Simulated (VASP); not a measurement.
AgI (wurtzite), at 1.04 of the tabulated volume:

```xyz
4
Lattice="2.3252 -4.0274 0.0000 2.3252 4.0274 0.0000 0.0000 0.0000 7.6088" Properties=species:S:1:pos:R:3 pbc="T T T"
Ag     2.3252    -1.3425     3.8044
Ag     2.3252     1.3425     0.0000
I      2.3252    -1.3425     6.6577
I      2.3252     1.3425     2.8533
```

The lowest empty band near Γ, direction a*, from PBE with spin-orbit coupling in VASP (PAW); its two spin partners are averaged. The gap over the points computed is 1.14 eV, and the next band on that side lies 1.29 eV away at the edge.

Run with 400 eV cut-off, 6×6×4 Γ-centred mesh, Gaussian smearing of 0.050 eV, potentials Ag I.

```csv
distance from the edge in k (1/Å),distance in energy (meV)
0.025,14.0
0.035,27.1
0.050,54.2
0.070,102.3
```

Fit E(1 + αE) = ħ²k²/2m* (ħ²/2m0 = 3.810 eV Å²) and predict the row at 0.095 1/Å.

Least squares on the energies gives the electron mass m* = 0.168 m0 and α = 0.83 per eV, and so 178.1 meV. The run gave 177.9 meV, -0.2 meV from the fit.

Left out are points closer to the edge than 0.025 1/Å, where the rounding of the levels to 0.1 meV weighs most.

The compound is AgI in the wurtzite structure. The cell was not relaxed at this level.
